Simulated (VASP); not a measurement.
Energy against volume of Mg2Ge (antifluorite). Method: vdW-DF2, VASP's PBE PAW potentials (set 64) (plane waves; VASP). Run with 520 eV cut-off, 6×6×6 Γ-centred mesh, Gaussian smearing of 0.050 eV, potentials Mg Ge_d.

| V (Å³/atom) | E (eV/atom) |
|---|---|
| 22.020 | -0.37087 |
| 22.701 | -0.37421 |
| 23.382 | -0.37189 |
| 24.063 | -0.36478 |

Task: Fit these four points and predict the energy of the run at 21.339 Å³/atom.

Result: A cubic in V^(−2/3), the third-order Birch-Murnaghan form, passes through the four points with V0 = 22.74 Å³/atom and B0 = 44 GPa, and gives -0.3608 eV/atom there. The run gave -0.3609 eV/atom, -0.0 meV/atom from the fit; all five points give B0 = 44 GPa.

The compound is Mg2Ge in the antifluorite structure. It was relaxed first.
